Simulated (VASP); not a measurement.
Method: PBE GGA, VASP's PBE PAW potentials (set 64) (plane waves; VASP).

The input files of a VASP run:

### POSCAR
```
Cd31NaTe32
1
   13.2498873621     0.0000000000     0.0000000000
    0.0000000000    13.2498873621    -0.0000000000
   -0.0000000000    -0.0000000000    13.2498873621
Cd Te Na
31 32 1
Direct
  0.5000556465   0.0003411498   0.0001075135
  0.7495910456   0.2501839350   0.0005762913
  0.7493625030   0.0002464986   0.2505506531
  0.9999890442   0.9999943056   0.9999984839
  0.2507820370   0.2506930227   0.9999870461
  0.4998989852   0.4998396346   0.0002138424
  0.7494872920   0.7495285321   0.9996862638
  0.2507616145   0.0001145908   0.2507862345
  0.5024402873   0.2501666294   0.2501402893
  0.7504224357   0.4984465375   0.2498605886
  0.4999097506   0.0000926945   0.4998156650
  0.7502616858   0.2498890647   0.4981731056
  0.7494588142   0.9997746230   0.7493234985
  0.9999600766   0.5000963400   0.0003153309
  0.2502233688   0.7497952517   0.0006155144
  0.9999334585   0.2507314336   0.2506723936
  0.2499650583   0.5021141572   0.2498516750
  0.4982520655   0.7502443775   0.2498997760
  0.9998401071   0.0000698540   0.5001864356
  0.2496626611   0.2496504882   0.5018249217
  0.7501566424   0.7501529414   0.5022873552
  0.2504657105   0.0003797084   0.7494419839
  0.4983320594   0.2496993908   0.7503557985
  0.7502708566   0.5016606631   0.7503907457
  0.0002627222   0.7495292376   0.2505627998
  0.9999926750   0.4999371896   0.4997824545
  0.2498931963   0.7503294877   0.4980589407
  0.0004452566   0.2503151928   0.7495120558
  0.2496212798   0.4984325765   0.7503991188
  0.5017864809   0.7501536916   0.7502279824
  0.9995804157   0.7496867997   0.7494375320
  0.6249384752   0.1239903552   0.1241244908
  0.8761889276   0.3749717267   0.1238926246
  0.8761380257   0.1239164205   0.3750359960
  0.1249676223   0.1250097428   0.1249787952
  0.3749129144   0.3747895126   0.1257264326
  0.6251067706   0.6251977503   0.1253083533
  0.8749827767   0.8751335460   0.1249447295
  0.3749516103   0.1257065247   0.3747544294
  0.6300708451   0.3707433114   0.3706929063
  0.8745156845   0.6253198174   0.3749900177
  0.6252582704   0.1253726120   0.6251316597
  0.8747837658   0.3747056452   0.6251266641
  0.8750527284   0.1248015199   0.8750154275
  0.1238854012   0.6250156640   0.1239967246
  0.3750159945   0.8761933401   0.1239498384
  0.1256051733   0.3748681235   0.3748074464
  0.3705207858   0.6300091165   0.3704310561
  0.6252769299   0.8744659154   0.3750416097
  0.1237626174   0.1237336398   0.6250141876
  0.3697210989   0.3704930174   0.6311983074
  0.6293489572   0.6291217565   0.6305124995
  0.8759780496   0.8761223624   0.6249503163
  0.3749343588   0.1237624598   0.8762508277
  0.6252066449   0.3748314431   0.8748845523
  0.8762883802   0.6250585683   0.8762864544
  0.1239123180   0.8761963365   0.3750377229
  0.1252619839   0.6253482265   0.6250255624
  0.3748248590   0.8746363905   0.6251320189
  0.1234555704   0.3749352258   0.8767404330
  0.3748679916   0.6253059378   0.8748398372
  0.6250492007   0.8763272364   0.8762815080
  0.1248733341   0.8752033949   0.8749286240
  0.4991437005   0.4998303600   0.5008976564
```

File KPOINTS:
```
kpoints
0
G
1 1 1
0 0 0
```

INCAR:
```
! general
SYSTEM  = Cd31NaTe32
PREC    = Normal
ENCUT   = 400
LREAL   = Auto
LASPH   = T
ISYM    = 0
NELECT  = 573.0

! electronic loop
EDIFF   = 1E-5
NELM    = 100
NELMIN  = 4
ALGO    = Fast
LMAXMIX = 4

! smearing
ISMEAR  = 0
SIGMA   = 0.05

! functional
GGA     = PE

! spin
ISPIN   = 2
MAGMOM  = 64*0.0156
NUPDOWN = 1

! ions
IBRION  = 2
NSW     = 120
ISIF    = 2
EDIFFG  = -0.03

! output
LWAVE   = F
LCHARG  = F
LORBIT  = 10
```

POTCAR, in this order: Cd Te Na_pv (PBE.64 set). Program: vasp_gam.

What VASP printed:

OUTCAR:
```
 ion  position               nearest neighbor table
   1  0.500  0.000  0.000-  54 2.85  32 2.85  62 2.85  46 2.85
   2  0.750  0.250  0.001-  32 2.86  33 2.87  55 2.87  44 2.88
   3  0.749  0.000  0.251-  49 2.86  32 2.87  34 2.87  38 2.88
   4  1.000  1.000  1.000-  44 2.87  63 2.87  38 2.87  35 2.87
   5  0.251  0.251  1.000-  36 2.86  54 2.87  60 2.87  35 2.88
   6  0.500  0.500  0.000-  36 2.87  55 2.87  37 2.87  61 2.88
   7  0.749  0.750  1.000-  37 2.86  62 2.87  56 2.87  38 2.88
   8  0.251  0.000  0.251-  39 2.86  46 2.87  57 2.87  35 2.88
   9  0.502  0.250  0.250-  40 2.82  32 2.87  39 2.88  36 2.88
  10  0.750  0.498  0.250-  40 2.82  33 2.87  41 2.88  37 2.88
  11  0.500  0.000  0.500-  39 2.87  49 2.87  59 2.88  42 2.88
  12  0.750  0.250  0.498-  40 2.82  34 2.87  43 2.88  42 2.88
  13  0.749  1.000  0.749-  42 2.86  53 2.87  62 2.87  44 2.88
  14  1.000  0.500  0.000-  60 2.85  33 2.85  45 2.85  56 2.85
  15  0.250  0.750  0.001-  45 2.86  46 2.87  61 2.87  63 2.88
  16  1.000  0.251  0.251-  47 2.86  33 2.87  34 2.87  35 2.88
  17  0.250  0.502  0.250-  48 2.82  45 2.87  36 2.88  47 2.88
  18  0.498  0.750  0.250-  48 2.82  46 2.87  49 2.88  37 2.88
  19  1.000  0.000  0.500-  50 2.85  53 2.85  34 2.85  57 2.85
  20  0.250  0.250  0.502-  51 2.83  50 2.87  47 2.88  39 2.88
  21  0.750  0.750  0.502-  52 2.83  53 2.86  49 2.88  41 2.88
  22  0.250  0.000  0.749-  59 2.86  50 2.86  54 2.87  63 2.88
  23  0.498  0.250  0.750-  51 2.82  54 2.87  42 2.88  55 2.88
  24  0.750  0.502  0.750-  52 2.82  56 2.87  55 2.88  43 2.88
  25  0.000  0.750  0.251-  41 2.86  45 2.87  57 2.87  38 2.88
  26  1.000  0.500  0.500-  41 2.87  47 2.87  43 2.87  58 2.88
  27  0.250  0.750  0.498-  48 2.82  57 2.87  59 2.88  58 2.88
  28  0.000  0.250  0.750-  50 2.86  43 2.86  60 2.87  44 2.88
  29  0.250  0.498  0.750-  51 2.81  60 2.88  61 2.88  58 2.88
  30  0.502  0.750  0.750-  52 2.82  62 2.87  61 2.88  59 2.88
  31  1.000  0.750  0.749-  58 2.86  53 2.87  56 2.87  63 2.88
  32  0.625  0.124  0.124-   1 2.85   2 2.86   3 2.87   9 2.87
  33  0.876  0.375  0.124-  14 2.85   2 2.87  16 2.87  10 2.87
  34  0.876  0.124  0.375-  19 2.85   3 2.87  16 2.87  12 2.87
  35  0.125  0.125  0.125-   4 2.87  16 2.88   5 2.88   8 2.88
  36  0.375  0.375  0.126-   5 2.86   6 2.87  17 2.88   9 2.88
  37  0.625  0.625  0.125-   7 2.86   6 2.87  18 2.88  10 2.88
  38  0.875  0.875  0.125-   4 2.87   3 2.88   7 2.88  25 2.88
  39  0.375  0.126  0.375-   8 2.86  11 2.87  20 2.88   9 2.88
...
```

**OSZICAR**
```
       N       E                     dE             d eps       ncg     rms          rms(c)
DAV:   1     0.471520660389E+04    0.47152E+04   -0.24482E+05  1408   0.126E+03
DAV:   2     0.243640507893E+03   -0.44716E+04   -0.42797E+04  1552   0.348E+02
DAV:   3    -0.145975445985E+03   -0.38962E+03   -0.38448E+03  1552   0.104E+02
DAV:   4    -0.156338610908E+03   -0.10363E+02   -0.10323E+02  1528   0.168E+01
DAV:   5    -0.156657438955E+03   -0.31883E+00   -0.31867E+00  1656   0.286E+00    0.300E+01
RMM:   6    -0.148557674443E+03    0.80998E+01   -0.18458E+01  1376   0.640E+00    0.234E+01
RMM:   7    -0.148014936466E+03    0.54274E+00   -0.86518E+00  1376   0.294E+00    0.855E+00
RMM:   8    -0.148074396506E+03   -0.59460E-01   -0.57781E-01  1496   0.128E+00    0.345E+00
RMM:   9    -0.148028190810E+03    0.46206E-01   -0.75388E-02  1444   0.471E-01    0.185E+00
RMM:  10    -0.148026998224E+03    0.11926E-02   -0.11018E-01  1379   0.365E-01    0.548E-01
RMM:  11    -0.148026279547E+03    0.71868E-03   -0.84533E-03  1492   0.193E-01    0.176E-01
RMM:  12    -0.148026715806E+03   -0.43626E-03   -0.24112E-03  1529   0.870E-02    0.109E-01
RMM:  13    -0.148027054051E+03   -0.33824E-03   -0.75449E-04  1493   0.526E-02    0.404E-02
RMM:  14    -0.148027091615E+03   -0.37564E-04   -0.27090E-04  1535   0.268E-02    0.389E-02
RMM:  15    -0.148027095974E+03   -0.43592E-05   -0.48545E-05  1105   0.126E-02
   1 F= -.14802710E+03 E0= -.14802710E+03  d E =-.148027E+03  mag=     1.0000
       N       E                     dE             d eps       ncg     rms          rms(c)
DAV:   1    -0.148028977071E+03   -0.18855E-02   -0.10206E+00  1464   0.160E+00    0.214E-01
RMM:   2    -0.148029530540E+03   -0.55347E-03   -0.70255E-03  1377   0.149E-01    0.504E-02
RMM:   3    -0.148029611028E+03   -0.80487E-04   -0.10049E-03  1416   0.580E-02    0.390E-02
RMM:   4    -0.148029611588E+03   -0.56053E-06   -0.16109E-04  1477   0.244E-02    0.278E-02
RMM:   5    -0.148029610413E+03    0.11755E-05   -0.47678E-05  1106   0.127E-02
   2 F= -.14802961E+03 E0= -.14802961E+03  d E =-.251444E-02  mag=     1.0000
       N       E                     dE             d eps       ncg     rms          rms(c)
DAV:   1    -0.148030161510E+03   -0.54992E-03   -0.33025E-01  1456   0.909E-01    0.118E-01
RMM:   2    -0.148030342673E+03   -0.18116E-03   -0.23140E-03  1377   0.856E-02    0.269E-02
RMM:   3    -0.148030370924E+03   -0.28251E-04   -0.33992E-04  1442   0.342E-02    0.232E-02
RMM:   4    -0.148030372637E+03   -0.17128E-05   -0.65373E-05  1278   0.153E-02
   3 F= -.14803037E+03 E0= -.14803037E+03  d E =-.327666E-02  mag=     1.0000
```

**OUTCAR**
```
------------------------ aborting loop because EDIFF is reached ----------------------------------------
  FORCE on cell =-STRESS in cart. coord.  units (eV):
  Direction    XX          YY          ZZ          XY          YZ          ZX
  --------------------------------------------------------------------------------------
  Total       19.1915707     19.1618955     19.1870180     -0.0177716     -0.0230350      0.0189829
  in kB       13.2185721     13.1981327     13.2154363     -0.0122405     -0.0158658      0.0130748
  external PRESSURE =      13.2107137 kB  Pullay stress =       0.0000000 kB
  volume of cell :     2326.14
      direct lattice vectors                 reciprocal lattice vectors
    13.249887362  0.000000000  0.000000000     0.075472340  0.000000000  0.000000000
     0.000000000 13.249887362  0.000000000     0.000000000  0.075472340  0.000000000
     0.000000000  0.000000000 13.249887362     0.000000000  0.000000000  0.075472340
  FREE ENERGIE OF THE ION-ELECTRON SYSTEM (eV)
  ---------------------------------------------------
  free  energy   TOTEN  =      -148.0303726371 eV

  energy  without entropy=     -148.0303726371  energy(sigma->0) =     -148.03037264

 total charge

# of ion       s       p       d       tot
------------------------------------------
    1        0.466   0.296   9.530  10.292
    2        0.464   0.286   9.531  10.280
    3        0.464   0.286   9.531  10.280
    4        0.465   0.285   9.531  10.281
    5        0.464   0.286   9.531  10.280
    6        0.465   0.284   9.531  10.280
    7        0.464   0.286   9.531  10.280
    8        0.464   0.285   9.531  10.280
    9        0.464   0.289   9.531  10.284
   10        0.464   0.289   9.531  10.284
   11        0.465   0.283   9.531  10.280
   12        0.464   0.289   9.531  10.284
   13        0.464   0.286   9.531  10.281
   14        0.466   0.296   9.530  10.293
   15        0.464   0.285   9.531  10.280
   16        0.464   0.286   9.531  10.280
   17        0.464   0.289   9.531  10.284
   18        0.464   0.289   9.531  10.284
   19        0.466   0.296   9.530  10.292
   20        0.464   0.288   9.531  10.284
   21        0.464   0.288   9.531  10.284
   22        0.464   0.286   9.531  10.281
   23        0.464   0.289   9.531  10.284
   24        0.464   0.289   9.531  10.284
   25        0.464   0.286   9.531  10.280
   26        0.465   0.283   9.531  10.280
   27        0.464   0.289   9.531  10.284
   28        0.464   0.286   9.531  10.280
   29        0.464   0.289   9.531  10.284
   30        0.464   0.288   9.531  10.284
   31        0.464   0.286   9.531  10.281
   32        1.353   2.053   0.017   3.423
   33        1.353   2.052   0.017   3.423
   34        1.353   2.052   0.017   3.423
   35        1.354   2.048   0.017   3.419
   36        1.354   2.048   0.017   3.418
   37        1.354   2.047   0.017   3.418
   38        1.354   2.048   0.017   3.419
   39        1.354   2.047   0.017   3.418
   40        1.349   2.080   0.014   3.443
   41        1.354   2.047   0.017   3.418
   42        1.354   2.047   0.017   3.418
   43        1.354   2.047   0.017   3.418
   44        1.354   2.048   0.017   3.419
   45        1.353   2.052   0.017   3.423
   46        1.353   2.052   0.017   3.422
   47        1.354   2.047   0.017   3.418
   48        1.349   2.080   0.014   3.444
   49        1.354   2.047   0.017   3.418
   50        1.353   2.052   0.017   3.423
   51        1.349   2.081   0.014   3.444
   52        1.349   2.080   0.014   3.444
   53        1.353   2.053   0.017   3.423
   54        1.353   2.052   0.017   3.423
   55        1.354   2.047   0.017   3.418
   56        1.353   2.052   0.017   3.423
   57        1.353   2.052   0.017   3.422
   58        1.354   2.047   0.017   3.418
   59        1.354   2.047   0.017   3.418
   60        1.353   2.052   0.017   3.423
   61        1.354   2.047   0.017   3.418
   62        1.353   2.052   0.017   3.422
   63        1.354   2.048   0.017   3.419
   64        0.072   5.992   0.000   6.064
--------------------------------------------------
tot         57.773  80.615 295.987 434.374

 magnetization (x)

# of ion       s       p       d       tot
------------------------------------------
    1        0.007   0.000  -0.000   0.007
    2        0.011   0.000  -0.000   0.011
    3        0.011   0.000  -0.000   0.011
    4        0.013   0.001  -0.000   0.013
    5        0.011   0.000  -0.000   0.011
    6        0.014   0.001  -0.000   0.014
    7        0.011   0.000  -0.000   0.011
    8        0.011   0.000  -0.000   0.011
    9        0.010   0.001  -0.000   0.010
   10        0.010   0.001  -0.000   0.010
   11        0.014   0.001  -0.000   0.014
   12        0.010   0.001  -0.000   0.010
   13        0.011   0.000  -0.000   0.011
   14        0.007   0.000  -0.000   0.007
   15        0.011   0.000  -0.000   0.011
   16        0.011   0.000  -0.000   0.011
   17        0.010   0.001  -0.000   0.010
...
```
(Selected blocks of OUTCAR.)

CONTCAR:
```
Cd31NaTe32
   1.00000000000000
    13.2498873621000008    0.0000000000000000    0.0000000000000000
     0.0000000000000000   13.2498873621000008    0.0000000000000000
     0.0000000000000000    0.0000000000000000   13.2498873621000008
  Cd              Te              Na
    31    32     1
Direct
     0.5000457929746882    0.0002658598673165    0.0001299112308950
     0.7496996839476926    0.2501425726544942    0.0003896674689217
     0.7495871814713176    0.0001069775034171    0.2504317520570964
     0.9999996376700795    0.0000068161194097    0.0000186609442034
     0.2505216601805952    0.2505033550017712    0.0000842713036041
     0.4999027875658073    0.4998719967839746    0.0001920258974615
     0.7496427595348244    0.7496549568099048    0.9998102949369531
     0.2505030013563039    0.0001605386022761    0.2505261598918857
     0.5025516616097306    0.2502595696483665    0.2502049643317161
     0.7503500111578078    0.4983294115830676    0.2498537982970251
     0.4999220718430892    0.0000773751957191    0.4998473970791647
     0.7502239164288740    0.2499005924843719    0.4980923758771265
     0.7496031755289434    0.9998888180808890    0.7495717622723940
     0.9999218610020362    0.5001212513645351    0.0003102083674146
     0.2501724151338711    0.7498741673626983    0.0004089602277921
     0.0000242774724122    0.2504812902463336    0.2504626283062585
     0.2500158762261090    0.5022004300882190    0.2498917199139005
     0.4981529134623312    0.7502095774359719    0.2498759385635715
     0.9998545862571665    0.0000037592043342    0.5001011805505684
     0.2498523882034906    0.2498527797918161    0.5020770838369388
     0.7500049956569224    0.7499961082567439    0.5024646406177183
     0.2503641270681630    0.0002129987932840    0.7496227101691195
     0.4982644623541999    0.2497477085016250    0.7503497462509582
     0.7502957156608278    0.5017183405729576    0.7503943465740187
     0.0001240305055115    0.7496988772646048    0.2504014209196038
     0.9999996100360673    0.4999468878263958    0.4998294183419227
     0.2498812129971550    0.7502629224745888    0.4979715203754321
     0.0002951987129294    0.2502704723285331    0.7496976381312239
     0.2494641361903755    0.4984262515247984    0.7505762310408173
     0.5018829617296289    0.7501763606124443    0.7502538394800730
     0.9997396538361013    0.7497566470601420    0.7495939678846903
     0.6250071681133307    0.1239510553033328    0.1241460395561227
     0.8761442982539750    0.3749311362810207    0.1239771196875291
     0.8761513265867703    0.1239225837090019    0.3749734922770050
     0.1250799397595916    0.1250925323452185    0.1251007021004803
     0.3749885234242156    0.3748757354490541    0.1256993050129984
     0.6250876509392282    0.6251302492044466    0.1252807028578999
     0.8748993493202787    0.8750087674199757    0.1250682811789805
     0.3750413280270494    0.1257049856244913    0.3748901003806436
     0.6299595350179007    0.3707539319981164    0.3706699854632949
     0.8746030627246340    0.6252655621092711    0.3750382012700081
     0.6251204352611586    0.1253480358559138    0.6250426684401975
     0.8748424272356381    0.3748263575515198    0.6251278773721075
     0.8749437019415902    0.1249397383340928    0.8749193017183940
     0.1238621168661525    0.6250756212947649    0.1240357868084690
     0.3750089194521340    0.8762567151126246    0.1240026824228686
     0.1255905291100229    0.3749693994740658    0.3748921343286098
     0.3704553820428709    0.6299120547872520    0.3703823058544858
     0.6251780027369651    0.8745532978553252    0.3750759388483079
     0.1238155760992741    0.1237758360011098    0.6250525094688676
     0.3696686693870860    0.3701770704682403    0.6308508917844596
     0.6295319780096870    0.6293343605194359    0.6302520302157418
     0.8759881949681693    0.8761521353083274    0.6250247623621707
     0.3749014470109253    0.1238272150969317    0.8762241773398803
     0.6251848473332626    0.3748081906010245    0.8749522695042237
     0.8762631145068608    0.6250938845449178    0.8762501878403758
     0.1238945475627778    0.8762604693667788    0.3750057920301454
     0.1252132401935178    0.6252554889197856    0.6250042586103295
     0.3749041505973063    0.8747336225898129    0.6250988126297095
     0.1236325322650138    0.3749194307244206    0.8766023675096213
     0.3748313011063987    0.6252530945479201    0.8749533220429808
     0.6250546612101094    0.8763279041669221    0.8762266464802431
     0.1249849636730490    0.8750619580032503    0.8748613642641822
     0.4991703152879801    0.4997829079866327    0.5008537411981964
```

The cell is charged, with a uniform compensating background. The supercell is sampled at Γ alone, which is coarse: total energies, pressure and levels can be off, energies of defects by several tenths of an eV.

The cell is a supercell with a defect, built from CdTe (zinc blende): Na_Cd, charge -2. Na on a Cd site is a single acceptor, filled at charge -1. The second extra electron sits in the host's conduction band, spread over the whole cell (moments of about 0.01 μB on the Cd atoms), so this isn't a localised -2 state of the defect.
